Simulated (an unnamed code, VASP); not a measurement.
# Cross-check of HfS2 (1T-HfS2 monolayer) between VASP and the unnamed code

Wanted: the spread between two codes on one cell, functional and k mesh.

Calculated with the unnamed code; plane waves, with VASP 6.6.1 beside it; band structure at PBE with D3(BJ), single point at PBE with D3(BJ) and band structure at PBE with D3(BJ), spin-orbit coupling.

**1. The structure**

The cell holds 3 atoms: 1 Hf and 2 S. Cell: a = 3.602 Å, b = 3.602 Å, c = 22.000 Å, α = 90.0°, β = 90.0°, γ = 120.0°. Vacuum lies along c.

**2. VASP: band structure, PBE with D3(BJ)**

The same path points are solved in both programs, so levels can be compared one by one.

Lines of VASP's logs that name or quote its potential files are left out.

The input, INCAR:

```
SYSTEM = HfS2
PREC = Normal
ENCUT = 350
EDIFF = 1E-06
NELM = 120
ISMEAR = 0
SIGMA = 0.03
LREAL = .FALSE.
ALGO = Fast
GGA = PE
IVDW = 12
NBANDS = 14
LASPH = .TRUE.
LORBIT = 11
LWAVE = .FALSE.
LCHARG = .TRUE.
IDIPOL = 3
LDIPOL = .TRUE.
DIPOL = 0.5 0.5 0.5
LVHAR = .TRUE.
LVACPOTAV = .TRUE.
NEDOS = 1500
LELF = .TRUE.
```

The input, POSCAR:

```
HfS2
1.0
    3.6019805965      0.0000000000      0.0000000000
   -1.8009902983      3.1194067006      0.0000000000
    0.0000000000      0.0000000000     22.0000000000
Hf S
1 2
Direct
    0.0000000000      0.0000000000      0.5000000000
    0.3333333333      0.6666666667      0.4338716141
    0.6666666667      0.3333333333      0.5661283859
```

The input, KPOINTS:

```
Automatic mesh
0
Gamma
12 12 1
0 0 0
```

The input, KPOINTS_OPT:

```
Line mode
14
Line-mode
Reciprocal
  0.00000000   0.00000000   0.00000000 GAMMA
  0.50000000   0.00000000   0.00000000 M

  0.50000000   0.00000000   0.00000000 M
  0.33333333   0.33333333   0.00000000 K

  0.33333333   0.33333333   0.00000000 K
  0.00000000   0.00000000   0.00000000 GAMMA
```

The projector-augmented-wave data sets are Hf and S (PBE family, release 64).

Run with:

```bash
> mpirun -np 4 vasp_std
```

Numbers of over 12 decimals in the logs are rounded to 6 here.

Output:

```text
[banner, memory and clock lines left out]
running    4 mpi-ranks, on    1 nodes
 distrk:  each k-point on    4 cores,    1 groups
 distr:  one band on    1 cores,    4 groups

 POSCAR found type information on POSCAR HfS
 POSCAR found :  2 types and       3 ions
 LDA part: xc-table for (Slater+PW92), standard interpolation
|                                                                             |
|           W    W    AA    RRRRR   N    N  II  N    N   GGGG   !!!           |
|           W    W   A  A   R    R  NN   N  II  NN   N  G    G  !!!           |
|           W    W  A    A  R    R  N N  N  II  N N  N  G       !!!           |
|           W WW W  AAAAAA  RRRRR   N  N N  II  N  N N  G  GGG   !            |
|           WW  WW  A    A  R   R   N   NN  II  N   NN  G    G                |
|           W    W  A    A  R    R  N    N  II  N    N   GGGG   !!!           |
|                                                                             |
|     The number of bands has been changed from the values supplied in        |
|     The orbitals not found in the WAVECAR file will be initialized with     |
|     random numbers, which is usually adequate. For correlated               |
|     calculations, however, you should redo the groundstate calculation.     |
|     I found NBANDS = 14. Now, NBANDS = 16.                                  |
|                                                                             |

 POSCAR, INCAR and KPOINTS ok, starting setup
 FFT: planning ... GRIDC
 FFT: planning ... GRID_SOFT
 FFT: planning ... GRID
 WAVECAR not read
 entering main loop
       N       E                     dE             d eps       ncg     rms          rms(c)
DAV:   1     0.907556991986E+02    0.90756E+02   -0.40210E+03   616   0.513E+02
DAV:   2    -0.126379674664E+02   -0.10339E+03   -0.94972E+02  1032   0.123E+02
DAV:   3    -0.245548576096E+02   -0.11917E+02   -0.11772E+02   808   0.494E+01
DAV:   4    -0.248082414967E+02   -0.25338E+00   -0.25243E+00   896   0.886E+00
DAV:   5    -0.248145064207E+02   -0.62649E-02   -0.62602E-02   816   0.141E+00    0.154E+01
RMM:   6    -0.231114870523E+02    0.17030E+01   -0.23917E+00   663   0.641E+00    0.882E+00
RMM:   7    -0.229891565635E+02    0.12233E+00   -0.14840E+00   720   0.509E+00    0.276E+00
RMM:   8    -0.229556767524E+02    0.33480E-01   -0.21076E-01   713   0.244E+00    0.776E-01
RMM:   9    -0.229479349327E+02    0.77418E-02   -0.24219E-02   808   0.976E-01    0.364E-01
RMM:  10    -0.229474089020E+02    0.52603E-03   -0.37140E-03   783   0.399E-01    0.107E-01
RMM:  11    -0.229471963207E+02    0.21258E-03   -0.11422E-03   803   0.213E-01    0.137E-01
RMM:  12    -0.229471799249E+02    0.16396E-04   -0.77791E-04   789   0.147E-01    0.650E-02
RMM:  13    -0.229475333092E+02   -0.35338E-03   -0.63444E-04   807   0.112E-01    0.100E-01
RMM:  14    -0.229474978764E+02    0.35433E-04   -0.77564E-05   799   0.521E-02    0.465E-02
RMM:  15    -0.229477068434E+02   -0.20897E-03   -0.48491E-05   809   0.379E-02    0.160E-02
RMM:  16    -0.229477735258E+02   -0.66682E-04   -0.10824E-05   828   0.176E-02    0.112E-02
RMM:  17    -0.229478745987E+02   -0.10107E-03   -0.66907E-06   774   0.109E-02    0.563E-03
RMM:  18    -0.229478978765E+02   -0.23278E-04   -0.13230E-06   639   0.589E-03    0.602E-03
RMM:  19    -0.229479186677E+02   -0.20791E-04   -0.25047E-06   682   0.624E-03    0.211E-03
RMM:  20    -0.229479198295E+02   -0.11619E-05   -0.24218E-07   558   0.275E-03    0.147E-03
RMM:  21    -0.229479215359E+02   -0.17064E-05   -0.10872E-07   529   0.158E-03    0.788E-04
RMM:  22    -0.229479218542E+02   -0.31828E-06   -0.35190E-08   404   0.115E-03
|                                                                             |
|           W    W    AA    RRRRR   N    N  II  N    N   GGGG   !!!           |
|           W    W   A  A   R    R  NN   N  II  NN   N  G    G  !!!           |
|           W    W  A    A  R    R  N N  N  II  N N  N  G       !!!           |
|           W WW W  AAAAAA  RRRRR   N  N N  II  N  N N  G  GGG   !            |
|           WW  WW  A    A  R   R   N   NN  II  N   NN  G    G                |
|           W    W  A    A  R    R  N    N  II  N    N   GGGG   !!!           |
|                                                                             |
|     Did not find any points to average over, which means that no vacuum     |
|     field-free region was found. Please increase the size of  your cell     |
|     in the dimension of the dipole correction to obtain accurate            |
|     workfunction values.                                                    |
|                                                                             |

   1 F= -.23640684E+02 E0= -.23640684E+02  d E =-.220302E-11
 Start KPOINTS_OPT (optional k-point list driver)
k-point batch [1-19\42]
       N       E                     dE             ncg
DAV:   1    -0.538274826984E+03   -0.55475E+04      616
DAV:   2    -0.231559417839E+04   -0.17773E+04      992
DAV:   3    -0.253822634412E+04   -0.22263E+03      864
DAV:   4    -0.254271898384E+04   -0.44926E+01      880
DAV:   5    -0.254284236655E+04   -0.12338E+00      824
DAV:   6    -0.254284672426E+04   -0.43577E-02      848
DAV:   7    -0.254284692384E+04   -0.19958E-03      928
DAV:   8    -0.254284692861E+04   -0.47638E-05      688
DAV:   9    -0.254284692890E+04   -0.29480E-06      688
[...]
k-point batch [39-42\42]
       N       E                     dE             ncg
DAV:   1     0.533138609673E+04   -0.20774E+03      128
DAV:   2     0.499798568297E+04   -0.33340E+03      208
DAV:   3     0.494640740030E+04   -0.51578E+02      176
DAV:   4     0.494514522270E+04   -0.12622E+01      200
DAV:   5     0.494512037106E+04   -0.24852E-01      168
DAV:   6     0.494511880211E+04   -0.15689E-02      208
DAV:   7     0.494511879403E+04   -0.80744E-05      160
DAV:   8     0.494511879389E+04   -0.13999E-06      128
```

From OUTCAR (step 2):

```text
ion  position               nearest neighbor table
   1  0.000  0.000  0.500-   2 2.54   3 2.54   3 2.54   2 2.54   3 2.54   2 2.54
   2  0.333  0.667  0.434-   1 2.54   1 2.54   1 2.54
   3  0.667  0.333  0.566-   1 2.54   1 2.54   1 2.54

  LATTYP: Found a hexagonal cell.
 ALAT       =     3.6019805965
 C/A-ratio  =     6.1077508361

 Subroutine GETGRP returns: Found 12 space group operations
 (whereof 12 operations were pure point group operations)

The static configuration has the point symmetry D_3d.

 Found     19 irreducible k-points:

   k-points           NKPTS =     19   k-points in BZ     NKDIM =     19   number of bands    NBANDS=     16

   dimension x,y,z NGX =    16 NGY =   16 NGZ =  108
   dimension x,y,z NGXF=    32 NGYF=   32 NGZF=  216

   ENCUT  =  350.0 eV  25.72 Ry    5.07 a.u.   5.49  5.49 33.56*2*pi/ulx,y,z

   NELECT =      16.0000    total number of electrons

 k-points in reciprocal lattice and weights: Automatic mesh
   0.00000000  0.00000000  0.00000000       0.007
   0.08333333 -0.00000000  0.00000000       0.042
   0.16666667  0.00000000  0.00000000       0.042
   0.25000000  0.00000000  0.00000000       0.042
   0.33333333  0.00000000  0.00000000       0.042
   0.41666667  0.00000000  0.00000000       0.042
   0.50000000  0.00000000  0.00000000       0.021
   0.08333333  0.08333333  0.00000000       0.042
   0.16666667  0.08333333  0.00000000       0.083
[...]
0.33333333  0.25000000  0.00000000       0.083
   0.33333333  0.33333333  0.00000000       0.014

 dipolmoment           0.000000      0.000000      0.000000 electrons x Angstroem

 average (electrostatic) potential at core
       1 -45.0516       2 -94.1057       3 -94.1057

 E-fermi :  -3.5813

 k-point     1 :       0.0000    0.0000    0.0000
  band No.  band energies     occupation
    ...
      4      -6.3270      2.00000
      5      -6.3270      2.00000
      6      -4.6783      2.00000
      7      -3.7103      2.00000
      8      -3.7103      2.00000
      9      -1.6667      0.00000
     10      -1.6667      0.00000
     11      -0.9770      0.00000
     12       1.6303      0.00000
     13       2.0014      0.00000
    ...

 k-point     2 :       0.0833   -0.0000    0.0000
  band No.  band energies     occupation
    ...
      4      -6.5197      2.00000
      5      -6.2850      2.00000
      6      -4.4979      2.00000
      7      -4.2332      2.00000
      8      -3.9161      2.00000
      9      -1.6435      0.00000
     10      -1.4085      0.00000
     11      -0.8175      0.00000
     12       1.5445      0.00000
     13       1.8745      0.00000
    ...

 k-point     3 :       0.1667    0.0000    0.0000
  band No.  band energies     occupation
    ...
      4      -6.8549      2.00000
      5      -6.1832      2.00000
      6      -5.2531      2.00000
      7      -4.3034      2.00000
      8      -4.2589      2.00000
      9      -1.8163      0.00000
     10      -0.8810      0.00000
     11      -0.4449      0.00000
     12       1.1861      0.00000
     13       1.9205      0.00000
    ...

 Edisp (eV)   -0.69276

  Total       0.02260     0.02260    -0.01569    -0.00000     0.00000    -0.00000
  in kB       0.14645     0.14645    -0.10173    -0.00000     0.00000    -0.00000
  external pressure =        0.06 kB  Pullay stress =        0.00 kB

  energy-cutoff  :      350.00
  volume of cell :      247.19
      direct lattice vectors                 reciprocal lattice vectors
     3.601980596  0.000000000  0.000000000     0.277625038  0.160286890  0.000000000
    -1.800990298  3.119406701  0.000000000     0.000000000  0.320573781  0.000000000
     0.000000000  0.000000000 22.000000000     0.000000000  0.000000000  0.045454545

 POSITION                                       TOTAL-FORCE (eV/Angst)
 -----------------------------------------------------------------------------------
      0.00000      0.00000     11.00000         0.000000      0.000000      0.000000
     -0.00000      2.07960      9.54518        -0.000000      0.000000     -0.005152
      1.80099      1.03980     12.45482        -0.000000      0.000000      0.005152
 -----------------------------------------------------------------------------------
    total drift:                                0.000000      0.000000     -0.000000

  FREE ENERGIE OF THE ION-ELECTRON SYSTEM (eV)
  ---------------------------------------------------
  free  energy   TOTEN  =       -23.6406837160 eV

  energy  without entropy=      -23.6406837160  energy(sigma->0) =      -23.64068372

 vacuum level on the upper side and lower side of the slab         2.604         2.604

 total charge
# of ion       s       p       d       tot
------------------------------------------
    1        0.494   0.658   1.951   3.102
    2        1.342   2.428   0.000   3.770
    3        1.342   2.428   0.000   3.770
--------------------------------------------------
tot          3.178   5.514   1.951  10.643

[... 3 further parts left out ...]
```

The data set Hf keeps the semicore shell frozen, which is cheaper and a little less accurate.

**3. The unnamed code: band structure, PBE with D3(BJ)**

The unnamed code runs on its default PAW (the set named soft_2) files.

The same cell, functional, mesh and smearing now go to the unnamed code, which takes its cutoff from its data sets.

The input, input.yaml:

```yaml
crystal:
  lattice:
    - [3.6019805965, 0.0, 0.0]
    - [-1.8009902983, 3.1194067006, 0.0]
    - [0.0, 0.0, 22.0]
  atoms:
    - { symbol: Hf, position: [0.0, 0.0, 0.5] }
    - { symbol: S, position: [0.3333333333, 0.6666666667, 0.4338716141] }
    - { symbol: S, position: [0.6666666667, 0.3333333333, 0.5661283859] }
hamiltonian:
  xc: pbe
  pseudopotentials: { kind: paw }
  dispersion: d3bj
kpoints:
  mp_grid: { grid: [12, 12, 1] }
  band_path:
    path:
      - [0.0, 0.0, 0.0]
      - [0.03846, 0.0, 0.0]
      - [0.07692, 0.0, 0.0]
      - [0.15385, 0.0, 0.0]
      - [0.19231, 0.0, 0.0]
      - [0.26923, 0.0, 0.0]
      - [0.30769, 0.0, 0.0]
      - [0.34615, 0.0, 0.0]
      - [0.42308, 0.0, 0.0]
      - [0.46154, 0.0, 0.0]
      - [0.5, 0.0, 0.0]
      - [0.48718, 0.02564, 0.0]
      - [0.47436, 0.05128, 0.0]
      - [0.44872, 0.10256, 0.0]
      - [0.4359, 0.12821, 0.0]
      - [0.41026, 0.17949, 0.0]
      - [0.39744, 0.20513, 0.0]
      - [0.37179, 0.25641, 0.0]
      - [0.35897, 0.28205, 0.0]
      - [0.34615, 0.30769, 0.0]
      - [0.33333, 0.33333, 0.0]
      - [0.30769, 0.30769, 0.0]
      - [0.25641, 0.25641, 0.0]
      - [0.23077, 0.23077, 0.0]
      - [0.20513, 0.20513, 0.0]
      - [0.15385, 0.15385, 0.0]
      - [0.12821, 0.12821, 0.0]
      - [0.07692, 0.07692, 0.0]
      - [0.05128, 0.05128, 0.0]
      - [0.0, 0.0, 0.0]
    npoints: 1
scf:
  occupations: { method: gaussian, width: 0.03 }
  n_extra_bands: 7
efield:
  axis: 3
  dipole_correction: true
  ramp_width: 0.04
output:
  forces: true
  eigenvalues: true
  write_density: true
  write_potential: true
  elf: true
  volumetric_format: npy
```

Run with:

```bash
> dft run input.yaml --threads 2 --pin off --max-ram 4608MiB --backend cpu --events-out ev --progress --plain --runs-dir out
```

Output:

```text
scf.n_extra_bands = 7 over 19 filled bands (N_el = 38.0): the run solves 26 bands
Engine: dft, aarch64-unknown-linux-gnu
Pseudopotentials: kind: paw
Pseudopotential: Hf, paw, valence charge 26, recommended cutoff 420 eV (normal), Hf.paw
Pseudopotential: S, paw, valence charge 6, recommended cutoff 420 eV (normal), S.paw
Functional definition: PBE
  parameter kappa = 0.804
  parameter beta = 0.066725
  exchange = pbe_x(kappa = kappa, mu = beta*pi^2/3)
  correlation = pbe_c(beta = beta)
Crystal: 3 atoms, lattice volume = 247.193 Å³
Basis set: ecut = 420 eV, 4765 PW (Γ), exchange–correlation on 50×50×300 points (8 copies of the dense FFT grid, shifted against one another)
Bands: 26, of which v1, the nominal top of the filled ones, is band 19 counted from 1 (18 counted from 0)
Symmetry: 6 space group operations
k-points: 19 of 144 (time reversal used)
Non-local potential: Hf, projectors of the file, l = 0: 3, l = 1: 2, l = 2: 2, l = 3: 3
Non-local potential: S, projectors of the file, l = 0: 2, l = 1: 2, l = 2: 2
PAW form: soft (Blöchl's): semilocal exchange-correlation on the pseudo side does not see the compensation charge
PAW one-centre angular grid: Hf, 590 points (default); XC on 64 Gauss nodes
PAW one-centre angular grid: S, 110 points (default); XC on 64 Gauss nodes
Initial density: superposition of atomic densities (neutral atoms: chi_scale 0, normalization atom), corrected by the library's trained network
Initial wavefunctions: pseudopotential atomic-orbital guess
Functional: x = pbe(κ = 0.804, μ = 0.219515), c = pbe(β = 0.066725)
SCF iter   1: F=—  HF=-17530.882455 eV  |F-HF|=—  |Δ(HF+E_count)|=         —  Δρ=8.42e-4  dr2=2.95e-3  ethr=1.77e-3  p=0.000 e·Å  D=2.06e-14 V/Å  ΔV_dip=-0.00 eV  dr2_dipole=7.04e-9  V_vac-E_F(+/−)=5.64/5.64 eV  ⟨swp⟩=8.2  Hψ=2681  notcnv=0  defer=2
efield: sawtooth ramp at fractional position 0.9800 (placed from the atoms, in the widest stretch of the axis that holds none; the zero of the levels goes with the place), width 0.0400; the density the first Hamiltonian is built on has a dipole p = 0.000 e·Å; the dipole correction subtracts the counter field D = 2.06e-14 V/Å, which shifts the + side's vacuum level by -0.00 eV against the − side's; the planar-averaged density in the ramp window peaks in size at 2.7e-6 e/Å³
preconditioner: auto → none  [insulator: Δε(μ)=1.163 eV  Ē_g=13.066 eV  σ=0.030 eV  W_gap=1.00  n_scr=12 (ndim 8)  ℏωp=12.9 eV  f_vac=0.716  D(μ)=0.00/eV (n_scr^D=0)  ε∞_Penn≈2.0]
SCF iter   2: F=—  HF=-17530.882935 eV  |F-HF|=—  |Δ(HF+E_count)|=   4.80e-4  Δρ=6.15e-4  dr2=2.45e-3  ethr=7.76e-6  p=0.000 e·Å  D=5.08e-5 V/Å  ΔV_dip=-0.00 eV  dr2_dipole=1.06e-7  V_vac-E_F(+/−)=5.74/5.74 eV  ⟨swp⟩=2.7  Hψ=1187  notcnv=0  defer=42
SCF iter   3: F=—  HF=-17530.882643 eV  |F-HF|=—  |Δ(HF+E_count)|=   2.92e-4  Δρ=3.07e-4  dr2=2.27e-4  ethr=6.46e-6  p=-0.000 e·Å  D=-5.75e-5 V/Å  ΔV_dip=0.00 eV  dr2_dipole=1.71e-7  V_vac-E_F(+/−)=5.70/5.70 eV  ⟨swp⟩=2.0  Hψ=585  notcnv=0  defer=42
SCF iter   4: F=—  HF=-17530.882940 eV  |F-HF|=—  |Δ(HF+E_count)|=   2.97e-4  Δρ=1.43e-4  dr2=2.86e-5  ethr=5.96e-7  p=0.000 e·Å  D=1.49e-4 V/Å  ΔV_dip=-0.00 eV  dr2_dipole=1.06e-6  V_vac-E_F(+/−)=5.71/5.71 eV  ⟨swp⟩=2.1  Hψ=640  notcnv=0  defer=42
SCF iter   5: F=—  HF=-17530.883259 eV  |F-HF|=—  |Δ(HF+E_count)|=   3.19e-4  Δρ=6.82e-5  dr2=8.58e-5  ethr=7.54e-8  p=-0.001 e·Å  D=-6.40e-4 V/Å  ΔV_dip=0.01 eV  dr2_dipole=1.98e-5  V_vac-E_F(+/−)=5.72/5.71 eV  ⟨swp⟩=3.3  Hψ=881  notcnv=0  defer=42
SCF iter   6: F=—  HF=-17530.883261 eV  |F-HF|=—  |Δ(HF+E_count)|=   1.93e-6  Δρ=2.08e-5  dr2=1.40e-6  ethr=7.54e-8  p=0.000 e·Å  D=3.57e-5 V/Å  ΔV_dip=-0.00 eV  dr2_dipole=6.25e-8  V_vac-E_F(+/−)=5.72/5.72 eV  ⟨swp⟩=2.0  Hψ=557  notcnv=0  defer=42
SCF iter   7: F=-17530.883265 eV  HF=-17530.883265 eV  |F-HF|=3.62e-7  |Δ(HF+E_count)|=   3.48e-6  Δρ=6.38e-6  dr2=6.07e-8  ethr=2.63e-10  p=0.000 e·Å  D=2.18e-7 V/Å  ΔV_dip=-0.00 eV  dr2_dipole=4.30e-11  V_vac-E_F(+/−)=5.72/5.72 eV  ⟨swp⟩=16.6  Hψ=4626  notcnv=0
SCF 1 converged in 7 iterations: F = -17530.883265 eV  dr2 = 6.07e-8
  greatest PAW one-centre occupation: 0.999 electrons in one spin orbital (limit 2), on the Hf atom at site 0 (counted from 0), in its partial waves of l = 0
NSCF: frozen V_eff on 30 k-points
efield: sawtooth ramp at fractional position 0.9800 (kept from the solve that this one continues, or follows in the run), width 0.0400; the density the first Hamiltonian is built on has a dipole p = 0.000 e·Å; the dipole correction subtracts the counter field D = 2.18e-7 V/Å, which shifts the + side's vacuum level by -0.00 eV against the − side's; the planar-averaged density in the ramp window peaks in size at 5.0e-8 e/Å³
WARN: The input density's exchange-correlation potential varies sharply where the density is thin. Do not read a vacuum level from v_tot or v_xc, or from such a field of the output density. On a cell that repeats whose density bears no net charge and no dipole along the vacuum's axis use v_es (v_loc + v_h of the components); under efield.dipole_correction with no amplitude use v_es + v_field, which holds any external [...]
SCF converged after 7 iterations
Free energy (F): -17530.883265 eV
Harris-Foulkes:  -17530.883265 eV  (|F-HF|=3.62e-7)
Internal energy: -17530.883265 eV  (E = F + TS)
E sigma→0 (E₀):  -17530.883265 eV
Fermi energy:    -1.583771 eV
Dipole field:    D = -0.000008 V/Å  (p = -0.000011 e·Å, saw-weighted, corrected)
Work function:   Φ+ = 5.7172 eV   Φ− = 5.7170 eV
Levels:          The Fermi level and band energies are counted from a zero that moves with the ramp; work functions are not
--- Per-component energies (eV) ---
  E_band       = -631.367908
  E_kinetic    = 634.856581
  E_local      = -37043.844648  (includes V_loc(G=0)·N_el)
  E_nonlocal   = -1186.772932
  E_hartree    = 17995.231246
  E_xc         = -494.218194
  E_vxc        = -440.914157  (∫ρ·V_xc dr)
  E_paw        = -8127.557431  (= ΣΔE_a)
  E_vpaw       = 1414.855954  (= ΣTr[D̂ρ^β])
  E_aug_tail   = 0.000002  (compensation charges beyond the density's cutoff)
  E_efield     = 0.000000  (sawtooth field / dipole correction)
  E_vefield    = 0.000000  (∫n·V_field dr)
  E_ewald      = 10692.114940
  E_disp       = -0.692829  (pairwise vdW)
  E_smearing   = -0.000000  (= −TS)
  E_closure    = -0.000000  (closes the sum)
  Σ components = -17530.883265   (vs F -17530.883265, Δ=0.00e0)
--- Forces (eV/Å), atoms counted from 1 ---
  atom   1  Hf    -0.00000000    -0.00000000    -0.00001876
  atom   2  S      0.00000000    -0.00000000    -0.09724282
  atom   3  S     -0.00000000     0.00000000     0.09725430
  max |Σ_I F_I| component: 7.28e-6 eV/Å
--- Band table (eV; the first three rows and the last of 19) ---
  k-point 0: bands = [... 15 lower, -4.8191, -3.1390, -2.1715, -2.1715, -0.1219, -0.1219, 0.5788, 3.1441, ... 3 higher]
  k-point 1: bands = [... 15 lower, -4.7761, -2.9607, -2.6963, -2.3793, -0.0984, 0.1381, 0.7370, 3.0794, ... 3 higher]
  k-point 2: bands = [... 15 lower, -4.6719, -3.7208, -2.7700, -2.7241, -0.2720, 0.6689, 1.1073, 2.7226, ... 3 higher]
  k-point 18: bands = [... 15 lower, -5.6888, -4.1130, -4.1130, -4.0249, 0.6628, 1.4489, 1.4489, 3.7951, ... 3 higher]
```

It took 10 s on 2 threads of Arm Neoverse V1, shared host; peak memory 0.48 GiB; 20 s of CPU time.

The column dr2 measures how far the density is from self-consistency, as an energy; F and HF (Harris–Foulkes) agree once it is small.

[end of part 1 of 2]

[Lines on the potential files, build, host, timing and source positions are cut from VASP's logs without a mark.]

[Logs are printed without paths, hosts, clocks, repeated set-up lines and the standing remarks that a program may print on its own settings, such as how far it seeks lower states.]

[Hosts, paths, dates, database ids (printed as entryN), source tags and the programs' standing remarks are cut or masked in the printed files.]
